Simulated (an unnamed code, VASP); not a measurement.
# SiSe2: VASP beside the unnamed code, part 2 of 2

Aim: how closely do two programs agree when they are given the same cell, functional and k mesh? The cell is taken from a series of runs on this material, whose earlier steps may have relaxed, scaled, displaced or heated it; both programs get it as it stands.

VASP 6.6.1 and the unnamed code.

So far: Starting point; VASP: zone-centre phonons, PBE.

### Step 3. The unnamed code: zone-centre phonons, PBE

Level of this step: the unnamed code beside VASP: Kohn-Sham DFT, plane waves, PBE (unnamed code).

The unnamed code runs on its PAW soft_1 files.

The same cell, functional, mesh and smearing now go to the unnamed code, which takes its cutoff from its data sets.

input.yaml reads:

```yaml
crystal:
  lattice:
    - [3.5389911136, 0.0, 0.0]
    - [-1.7694955568, 2.9755885516, 0.0]
    - [0.0, 0.0, 30.46]
  atoms:
    - { symbol: Si, position: [0.3333782683, 0.6667565367, 0.3282994091] }
    - { symbol: Se, position: [0.6666441992, 0.3332883983, 0.3804508889] }
    - { symbol: Se, position: [0.6666441992, 0.3332883983, 0.2761479293] }
  periodic: [true, true, false]
kpoints:
  mp_grid: { grid: [15, 15, 1] }
hamiltonian:
  xc: pbe
  pseudopotentials: { kind: paw, paw: { folder: soft_1 } }
scf:
  occupations: { method: methfessel_paxton, width: 0.2 }
output:
  eigenvalues: true
phonons:
  method: dfpt
```

Started as:

```console
dft run input.yaml --threads 4 --pin off --max-ram 16384MiB --backend cpu --events-out ev --progress --plain --runs-dir out
```

Numbers of over 12 decimals in the logs are rounded to 6 here.

Log:

```text
Warning: crystal.symmetry: narrowed to the stabiliser of the run's FFT grids — unitary ops 4 → 2. A phonons.method: dfpt run fills in the rows of the dynamical matrix that it does not solve by its symmetry operations, which is exact only for operations that map its FFT grids onto themselves: filled in by any other, the frequencies could depend on the order in which like atoms are typed, or, by more than the grids' own error, on where the crystal sits among the grids' points. Excluded: 2 operations. The run can therefore solve more perturbations, solve them on more k-points, or both, and cost more. [rest of the remark cut]
Engine: dft, aarch64-unknown-linux-gnu
Pseudopotentials: kind: paw
Pseudopotential: Si, paw, valence charge 4, recommended cutoff 420 eV (normal), soft_1/Si.paw
Pseudopotential: Se, paw, valence charge 16, recommended cutoff 420 eV (normal), soft_1/Se.paw
Functional definition: PBE
  parameter kappa = 0.804
  parameter beta = 0.066725
  exchange = pbe_x(kappa = kappa, mu = beta*pi^2/3)
  correlation = pbe_c(beta = beta)
Crystal: 3 atoms, lattice volume = 320.762 Å³
Basis set: ecut = 420 eV, 6233 PW (Γ), exchange–correlation on 48×48×432 points (8 copies of the dense FFT grid, shifted against one another)
Bands: 22, of which v1, the nominal top of the filled ones, is band 18 counted from 1 (17 counted from 0)
Symmetry: 4 space group operations
k-points: 64 of 225 (irreducible under 2 space group operations, time reversal used)
Non-local potential: Si, projectors of the file, l = 0: 2, l = 1: 2, l = 2: 1
Non-local potential: Se, projectors of the file, l = 0: 2, l = 1: 2, l = 2: 3, l = 3: 1
PAW form: soft (Blöchl's): semilocal exchange-correlation on the pseudo side does not see the compensation charge
PAW one-centre angular grid: Si, 110 points (default); XC on 64 Gauss nodes
PAW one-centre angular grid: Se, 590 points (default); XC on 64 Gauss nodes
Initial density: superposition of atomic densities (neutral atoms: chi_scale 0, normalization atom)
Initial wavefunctions: pseudopotential atomic-orbital guess
Functional: x = pbe(κ = 0.804, μ = 0.219515), c = pbe(β = 0.066725)
iter 1 solved again at ethr=1.91e-3 eV; its pass at ethr=3.10e-3 eV (dr2=6.87e-1 eV) is discarded
SCF iter   1: F=—  HF=-11573.911375 eV  |F-HF|=—  |Δ(HF+E_count)|=         —  Δρ=1.40e-2  dr2=6.93e-1  ethr=1.91e-3  ⟨swp⟩=1.2  Hψ=11825  notcnv=0
preconditioner: auto → LDOS  [metal: Δε(μ)=0.032 eV  Ē_g=9.300 eV  σ=0.200 eV  W_gap=0.13  n_scr=18 (ndim 8)  ℏωp=8.3 eV  f_vac=0.763  D(μ)=1.11/eV (n_scr^D=6)  β→1.0]
SCF iter   2: F=—  HF=-11573.769933 eV  |F-HF|=—  |Δ(HF+E_count)|=   1.41e-1  S|Δr|=    0.00e0  Δρ=4.11e-3  dr2=8.35e-2  ethr=1.91e-3  ⟨swp⟩=3.2  Hψ=2726  notcnv=0
SCF iter   3: F=—  HF=-11573.750120 eV  |F-HF|=—  |Δ(HF+E_count)|=   1.98e-2  S|Δr|=    0.00e0  Δρ=1.49e-3  dr2=1.93e-2  ethr=2.32e-4  ⟨swp⟩=3.9  Hψ=3982  notcnv=0
SCF iter   4: F=—  HF=-11573.744320 eV  |F-HF|=—  |Δ(HF+E_count)|=   5.80e-3  S|Δr|=    0.00e0  Δρ=3.02e-4  dr2=5.13e-4  ethr=5.37e-5  ⟨swp⟩=3.4  Hψ=2664  notcnv=0
SCF iter   5: F=—  HF=-11573.744256 eV  |F-HF|=—  |Δ(HF+E_count)|=   6.36e-5  S|Δr|=    0.00e0  Δρ=6.82e-5  dr2=2.34e-5  ethr=1.43e-6  ⟨swp⟩=2.8  Hψ=2819  notcnv=0
SCF iter   6: F=—  HF=-11573.744267 eV  |F-HF|=—  |Δ(HF+E_count)|=   1.02e-5  S|Δr|=    0.00e0  Δρ=2.48e-5  dr2=2.95e-6  ethr=6.49e-8  ⟨swp⟩=3.0  Hψ=3003  notcnv=0
SCF iter   7: F=—  HF=-11573.744299 eV  |F-HF|=—  |Δ(HF+E_count)|=   3.24e-5  S|Δr|=    0.00e0  Δρ=4.85e-6  dr2=1.26e-7  ethr=8.20e-9  ⟨swp⟩=3.0  Hψ=3178  notcnv=0
SCF iter   8: F=—  HF=-11573.744299 eV  |F-HF|=—  |Δ(HF+E_count)|=   1.35e-7  S|Δr|=    0.00e0  Δρ=1.04e-6  dr2=3.61e-9  ethr=3.50e-10  ⟨swp⟩=3.0  Hψ=2989  notcnv=0
SCF iter   9: F=—  HF=-11573.744299 eV  |F-HF|=—  |Δ(HF+E_count)|=   1.53e-8  S|Δr|=    0.00e0  Δρ=1.41e-7  dr2=8.08e-11  ethr=1.00e-11  ⟨swp⟩=3.3  Hψ=2532  notcnv=0
SCF iter  10: F=—  HF=-11573.744299 eV  |F-HF|=—  |Δ(HF+E_count)|=  8.88e-10  S|Δr|=    0.00e0  Δρ=5.48e-8  dr2=1.67e-11  ethr=1.00e-12  ⟨swp⟩=15.0  Hψ=11036  notcnv=0
SCF iter  11: F=-11573.744299 eV  HF=-11573.744299 eV  |F-HF|=7.28e-11  |Δ(HF+E_count)|=  7.64e-11  S|Δr|=    0.00e0  Δρ=1.14e-8  dr2=1.17e-12  ethr=1.00e-12  ⟨swp⟩=8.0  Hψ=7017  notcnv=0
SCF 1 converged in 11 iterations: F = -11573.744299 eV  dr2 = 1.17e-12
  greatest PAW one-centre occupation: 1.000 electrons in one spin orbital (limit 2), on the Se atom at site 2 (counted from 0), in its partial waves of l = 2
DFPT response loops at Γ: preconditioner auto → none (partly filled bands, converged f_vac=0.766); β = 0.50; Broyden in place of MSR1
SCF converged after 11 iterations
Stability not checked: this state was not tested for a lower state beside it, because cold or Methfessel-Paxton smearing, or corrected tetrahedra, fill the levels in a way that the test cannot read (fill_not_monotonic; see scf.lower_state_search)
Free energy (F): -11573.744299 eV
Harris-Foulkes:  -11573.744299 eV  (|F-HF|=7.28e-11)
Internal energy: -11573.743575 eV  (E = F + TS)
E sigma→0 (E₀):  -11573.744118 eV
Entropy (-TS):   -0.000725 eV (-0.242 meV/atom)
Fermi energy:    -5.316120 eV
Step filling:    the computed levels leave a gap of 0.0063 eV = 0.0 smearing widths at the electron count; against every level under it full and every level over it empty, smearing changes F+E_penalty+E_count by +0.372 meV and its σ→0 estimate by +0.553 meV
--- Per-component energies (eV) ---
  E_band       = -1238.172930
  E_kinetic    = 261.421227
  E_local      = -70140.546904  (includes V_loc(G=0)·N_el)
  E_nonlocal   = -687.607084
  E_hartree    = 34967.078356
  E_xc         = -225.829381
  E_vxc        = -227.474675  (∫ρ·V_xc dr)
  E_paw        = -4771.401935  (= ΣΔE_a)
  E_vpaw       = -378.121564  (= ΣTr[D̂ρ^β])
  E_aug_tail   = -0.000749  (compensation charges beyond the density's cutoff)
  E_ewald      = 29023.142896
  E_smearing   = -0.000725  (= −TS)
  E_closure    = -0.000000  (closes the sum)
  Σ components = -11573.744299   (vs F -11573.744299, Δ=0.00e0)
--- Band table (eV; the first three rows and the last of 64) ---
  k-point 0: bands = [... 14 lower, -6.4679, -6.2919, -5.0606, -4.9024, -4.3963, -2.1189, -1.7672, -1.3640]
  k-point 1: bands = [... 14 lower, -6.8912, -6.6029, -5.3077, -5.1409, -4.0091, -1.9478, -1.9164, -1.0815]
  k-point 2: bands = [... 14 lower, -7.5502, -6.9352, -6.1540, -5.3540, -3.7392, -2.0475, -1.5420, -0.6242]
  k-point 63: bands = [... 14 lower, -9.7229, -9.5604, -7.5140, -6.0960, -4.3214, -2.3629, -0.5523, -0.0469]
--- Phonons (Γ-DFPT): 9 representative perturbations + reference, on 64 of 225 k-points (Σ response iterations 34) ---
  ASR residual: 1.362e-5 → 0.000e0 eV/Å²; symmetrization residual: 1.802e-6 eV/Å²
  The last average, over the group as it would stand without the narrowing to the FFT grids, took up to 1.345e-6 eV/Å² of the zone centre's force constants
  ASR residual per site (eV/Å²): 1.36e-5 3.03e-6 2.51e-6
  Γ frequencies (cm⁻¹): -118.05 -112.51 0.00 0.00 0.00 177.23 199.78 222.82 355.33
  non-analytic LO–TO correction: not included (Born effective charges unavailable; polar crystals: no LO–TO splitting at Γ)
```

It took 2.1 min on 4 threads of Arm Neoverse V1, shared host; peak memory 1.7 GiB.

### Step 4. Differences

Known differences besides the potentials themselves: the unnamed code cuts the interaction across the vacuum, VASP repeats the sheet without a dipole correction; the data sets hold 36 valence electrons in the unnamed code (on its PAW soft_1 files) and 16 in VASP; the cutoff is 420 eV in the unnamed code and 500 eV in VASP. Total energies have different zeros and are not compared.

Both answers:

| quantity | unnamed code | VASP | difference |
| --- | --- | --- | --- |
| optical mode 1 (imaginary, printed as negative) (cm⁻¹) | -118.0 | -118.2 | +0.2 |
| optical mode 2 (imaginary, printed as negative) (cm⁻¹) | -112.5 | -112.5 | 0.0 |
| optical mode 3 (cm⁻¹) | 177.2 | 178.3 | -0.62 % |
| optical mode 4 (cm⁻¹) | 199.8 | 200.7 | -0.44 % |
| optical mode 5 (cm⁻¹) | 222.8 | 223.5 | -0.29 % |
| optical mode 6 (cm⁻¹) | 355.3 | 355.1 | +0.06 % |

Modes are paired by rising frequency, not by their patterns, so a pair may set unlike modes beside each other; they are those without the splitting of longitudinal modes. Where the cell holds vacuum, a pressure given here is an average over it and none of the material.

### Step 5. What came out

```json
{"r.m.s. difference of the optical zone-centre modes, each program's sorted by frequency (zone-centre phonons, PBE)": "0.65 cm⁻¹", "difference in optical mode 3 (zone-centre phonons, PBE)": "-0.6 %"}
```

The r.m.s. difference of the optical zone-centre modes, each program's sorted by frequency is 0.65 cm⁻¹ (zone-centre phonons, PBE). The data sets hold unlike numbers of valence electrons (36 in the unnamed code and 16 in VASP), so part of the differences may come from the potentials. Among the rows given in per cent, the largest difference of the zone-centre phonons, PBE pair is in optical mode 3, -0.6 %. How closely two codes agree says nothing of how well the functional describes the real material.

[Lines on the potential files, build, host, timing and source positions are cut from VASP's logs without a mark.]

[Logs are printed without paths, hosts, clocks, repeated set-up lines and the standing remarks that a program may print on its own settings, such as how far it seeks lower states.]

[Hosts, paths, dates, database ids (printed as entryN), source tags and the programs' standing remarks are cut or masked in the printed files.]

[VASP runs that did not converge can be left out without a line of their own.]
